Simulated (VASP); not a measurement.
Consider the following.

```xyz
3
Lattice="0.0000 3.1129 3.1129 3.1129 0.0000 3.1129 3.1129 3.1129 0.0000" Properties=species:S:1:pos:R:3 pbc="T T T"
Ba     0.0000     0.0000     0.0000
F      1.5564     1.5564     1.5564
F      4.6693     4.6693     4.6693
```

Computed with r2SCAN meta-GGA, VASP's PBE PAW potentials (set 64) (plane waves; VASP). Run with 520 eV cut-off, 7×7×7 Γ-centred mesh, tetrahedra with Blöchl corrections, potentials Ba_sv F.

The job: BaF$_{2}$ (fluorite), 3 atoms, r2SCAN, static run, 520 eV, 7×7×7 Γ-centred mesh, then bands along six high-symmetry lines with 10 k-points each. Roughly how much core time does it take on a busy server core?

About 4 core-minutes (one run on a shared machine, a rough figure). That includes the bands along the lines. The mesh had 20 irreducible k-points, and the run had 16 bands, up to 1641 plane waves and 22 electronic steps.

The compound is BaF2 in the fluorite structure. It was relaxed first.
